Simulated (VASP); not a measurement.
Given:

```yaml
crystal:
  lattice:
    - [4.99113, 0.00000, 0.00000]
    - [0.00000, 4.99113, 0.00000]
    - [0.00000, 0.00000, 4.98342]
  atoms:
    - { symbol: Be, position: [0.00000, 0.00000, 0.98592] }
    - { symbol: Be, position: [0.50000, 0.50000, 0.98592] }
    - { symbol: Be, position: [0.50000, 0.00000, 0.51408] }
    - { symbol: Be, position: [0.00000, 0.50000, 0.51408] }
    - { symbol: Se, position: [0.25000, 0.25000, 0.25000] }
    - { symbol: Se, position: [0.75000, 0.75000, 0.25000] }
    - { symbol: S, position: [0.75000, 0.25000, 0.75000] }
    - { symbol: S, position: [0.25000, 0.75000, 0.75000] }
```

Calculation: PBEsol GGA, VASP's PBE PAW potentials (set 64) (plane waves; VASP 6.6.1). Run with 400 eV cut-off, 5×5×5 Γ-centred mesh, tetrahedra with Blöchl corrections, potentials Be Se S.

Q: Tabulate the total density of states (states/eV per cell) against energy (eV; zero at the valence-band maximum or, without a gap, the Fermi level).

A: 
```
E (eV) | DOS (states/eV)
    -9.91 |  0.00
    -9.69 |  0.00
    -9.36 |  0.00
    -9.14 |  0.00
    -8.80 |  0.00
    -8.58 |  0.00
    -8.36 |  0.00
    -8.03 |  0.00
    -7.80 |  0.00
    -7.47 |  0.00
    -7.25 |  0.00
    -7.03 |  0.00
    -6.69 |  0.00
    -6.47 |  0.00
    -6.25 |  0.00
    -5.92 | # 0.24
    -5.69 | #### 1.08
    -5.36 | ######### 2.67
    -5.14 | ################# 5.16
    -4.92 | ############################# 8.99
    -4.58 | ########### 3.42
    -4.36 | ####### 2.27
    -4.03 | ########### 3.24
    -3.80 | ########### 3.26
    -3.58 | ########### 3.36
    -3.25 | ################ 4.91
    -3.03 | ################## 5.48
    -2.69 | ################## 5.53
    -2.47 | ############################## 9.19
    -2.25 | ################# 5.21
    -1.92 | ################### 5.68
    -1.69 | ################# 5.11
    -1.47 | ############# 4.11
    -1.14 | ############# 4.11
    -0.92 | ########## 3.04
    -0.58 | ######### 2.74
    -0.36 | #### 1.21
    -0.14 | # 0.18
     0.19 |  0.00
     0.42 |  0.00
     0.75 |  0.00
     0.97 |  0.00
     1.19 |  0.00
     1.53 |  0.00
     1.75 |  0.00
     2.08 |  0.00
     2.30 |  0.00
     2.53 |  0.03
     2.86 | # 0.18
     3.08 | # 0.35
     3.30 | ## 0.63
     3.64 | #### 1.35
     3.86 | ###### 1.71
     4.19 | ######## 2.30
     4.41 | ########### 3.27
     4.64 | ############### 4.57
     4.97 | ################## 5.40
     5.19 | ####################### 6.94
     5.52 | ########### 3.29
     5.75 | ####### 2.08
```
Within 2 eV below the valence-band maximum the largest weight inside VASP's projection spheres is Se p, then S p. The run held only 21 bands for 32 electrons, so higher empty states are missing near the top of the range, and the fall in the DOS there is an artefact.

The structure was generated: Be4S2Se2 was put into an ordered model structure (P-4m2), which need not be its known phase. It was relaxed first.
